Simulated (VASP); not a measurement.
A convergence study with VASP on AlN (wurtzite): one setting is varied, all else stays as given below, so the limit is that of these other settings. ε∞ is the independent-particle value.

```
AlN
1.0
    1.55500    -2.69334     0.00000
    1.55500     2.69334     0.00000
    0.00000     0.00000     4.98000
Al N
2 2
Direct
  0.66667   0.33333   0.50000
  0.33333   0.66667   0.00000
  0.66667   0.33333   0.88200
  0.33333   0.66667   0.38200
```

Calculation: LDA (Ceperley-Alder, Perdew-Zunger), VASP's LDA PAW potentials (set 64) (plane waves; VASP 6.6.1). The tightest run used: 700 eV cut-off, 7×7×4 Γ-centred mesh, Gaussian smearing of 0.050 eV, potentials Al N.

```json
[
 {"setting": "NBANDS = 9", "mean ε∞": "2.42", "bands": "9"},
 {"setting": "NBANDS = 10", "mean ε∞": "3.18", "bands": "10"},
 {"setting": "NBANDS = 12", "mean ε∞": "3.92", "bands": "12"},
 {"setting": "NBANDS = 16", "mean ε∞": "4.52", "bands": "16"}
]
```

Question: These are the cheaper rows. Estimate the results at NBANDS = 136, and how far the last row shown lies from them.

Answer: 
```json
[
 {"quantity": "mean ε∞", "tightest run": "4.74", "last row shown is off by": "-0.22"}
]
```

The compound is AlN in the wurtzite structure. The cell was not relaxed at this level.
